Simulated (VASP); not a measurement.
Here is the system:

```
CELL_PARAMETERS angstrom
      4.05947    -2.37737    -0.01177
      4.05947     2.37737    -0.01177
     -0.50272     0.00000     2.95167
ATOMIC_POSITIONS crystal
  Cu 0.43687 0.43687 0.46675
  C  0.02304 0.02304 0.11166
  O  0.70459 0.16943 0.97733
  O  0.16943 0.70459 0.97733
  O  0.15608 0.15608 0.38195
```

Calculation: PBEsol GGA, VASP's PBE PAW potentials (set 64) (plane waves; VASP). Settings: 520 eV cut-off, 9×9×12 Γ-centred mesh, tetrahedra with Blöchl corrections, potentials Cu C O.

The run is not spin-polarised, though Cu(II) is d⁹ and should carry a magnetic moment, so the field gradients, above all at Cu, are those of a non-magnetic state. The cores are frozen, which also limits the accuracy of field gradients.

Problem. Give the principal components of the electric field gradient (V/Å²) and the asymmetry η at each nucleus, with the axes ordered so that |Vzz| ≥ |Vxx| ≥ |Vyy| and η = (Vyy − Vxx)/Vzz.

Solution. 
```
atom    Vxx   Vyy     Vzz     η
----  -----  ----  ------  ----
Cu1    66.6  53.8  -120.4  0.11
C2    -26.1  -2.9    29.0  0.80
O3    113.5  18.1  -131.6  0.72
O4    113.5  18.1  -131.6  0.72
O5     93.8  40.7  -134.5  0.39
```

The structure comes from a computed database's CuCO3 entry (Cm); how it stands against other phases isn't given here. It was relaxed first.
